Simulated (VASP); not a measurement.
Write the native input for VASP 6.6.1 that does the following.

```
Task                   : single point
Functional             : PBE
Potentials or basis    : VASP PAW PBE potentials, release 64 (N, Sb, B)
Cutoff                 : 520 eV
k mesh                 : 8 × 8 × 8
Occupations            : fermi-dirac, width 0.02 eV
Spin                   : no spin polarisation
Dipole correction      : no
Further INCAR settings : ALGO = Fast; EDIFF = 1e-06; NBANDS = 16
```

The structure of B2SbN lies in POSCAR:

```
B2SbN
1.0
    1.6237561261      0.9374760365      5.3228134219
   -1.6237561261      0.9374760365      5.3228134219
    0.0000000000     -1.8749520730      5.3228134219
N Sb B
1 1 2
Direct
    0.0059703807      0.0059703807      0.0059703807
    0.5004286978      0.5004286978      0.5004286978
    0.6419502598      0.6419502598      0.6419502598
    0.1016506617      0.1016506617      0.1016506617
```

The cell was built by a generator and needn't be a form met in nature.

The input as run:

INCAR

```
  PREC = Accurate
  ENCUT = 520
  EDIFF = 1E-6
  ISMEAR = -1
  SIGMA = 0.02
  LREAL = False
  LASPH = True
  NELM = 80
  ALGO = Fast
  ISIF = 2
  LWAVE = False
  LCHARG = False
  GGA = PE
  NBANDS = 16
```

KPOINTS

```
regular mesh
0
Gamma
  8 8 8
```

Potentials or basis: VASP PAW PBE potentials, release 64 (N, Sb, B).

Launch:

```bash
$ cat potpaw_PBE.64/N/POTCAR potpaw_PBE.64/Sb/POTCAR potpaw_PBE.64/B/POTCAR > POTCAR
$ mpirun -np 1 vasp_std > vasp.out
```

Results of the run:

* Pressure: 2.4 GPa
* Largest force: 0.275 eV/Å
* Band gap on the k mesh: none (metal or under the smearing width)

It took 71 s on 1 thread of AMD EPYC 9R45 (Zen 5), with other jobs on the host, peak memory 0.25 GiB.
